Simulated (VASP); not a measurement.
VASP runs on Hf (space group Fm-3m) share one base input (LDA (Ceperley-Alder, Perdew-Zunger), plane waves, VASP's LDA PAW potentials (set 64)) and change the settings named in each case.

### INCAR
```
ALGO = Normal
EDIFF = 1E-6
ENCUT = 300
ISIF = 2
ISMEAR = -1
LASPH = T
LCHARG = F
LMAXMIX = 6
LREAL = F
LWAVE = F
NELM = 100
PREC = Accurate
SIGMA = 0.05
SYSTEM = Hf
```

File KPOINTS:
```
K-points
0
G
13 13 13
0 0 0
```

**POSCAR**
```
Hf
1
    0.0000000000     2.2200000000     2.2200000000
    2.2200000000     0.0000000000     2.2200000000
    2.2200000000     2.2200000000     0.0000000000
Hf
1
Direct
  0.0000000000   0.0000000000   0.0000000000
```

POTCAR, in this order: Hf_pv (LDA.64 set). Program: vasp_std.

```json
[
 {"change": "base run", "E(σ→0) (eV/atom)": "-10.6086", "pressure (GPa)": "-5.79", "−TS (eV)": "-0.0123"},
 {"change": "GGA = PS, POTCAR Hf_pv (PBE.64 set)", "E(σ→0) (eV/atom)": "-10.4295", "pressure (GPa)": "___", "−TS (eV)": "___"},
 {"change": "GGA_COMPAT = .FALSE., LNONCOLLINEAR = .TRUE., LSORBIT = .TRUE., MAGMOM = 0.0 0.0 0.0, program vasp_ncl", "E(σ→0) (eV/atom)": "-11.3146", "pressure (GPa)": "-6.21", "−TS (eV)": "-0.0127"},
 {"change": "KPOINTS 2×2×2 Γ-centred mesh", "E(σ→0) (eV/atom)": "-11.0392", "pressure (GPa)": "-9.87", "−TS (eV)": "-0.0675"}
]
```

Problem. Fill in the missing entries.

Solution. 
- GGA = PS, POTCAR Hf_pv (PBE.64 set), pressure (GPa): -2.12
- GGA = PS, POTCAR Hf_pv (PBE.64 set), −TS (eV): -0.0117

Energies of different potentials or functionals have different zeros.  Unless said otherwise, spin-orbit coupling is left out, though it shifts the bands of the heavy elements here. At 300 eV the pressure can carry a Pulay error.

Left out are runs that ran out of time, are held back, or changed the cell or the kind of run, fixed moments of cells without a moment, rows past the twelfth, gaps on odd meshes, pressures of charged cells and columns that move by less than the noise.

The structure comes from a measured Hf entry (Fm-3m) of the Crystallography Open Database, whose conditions weren't checked. The cell was not relaxed at this level.
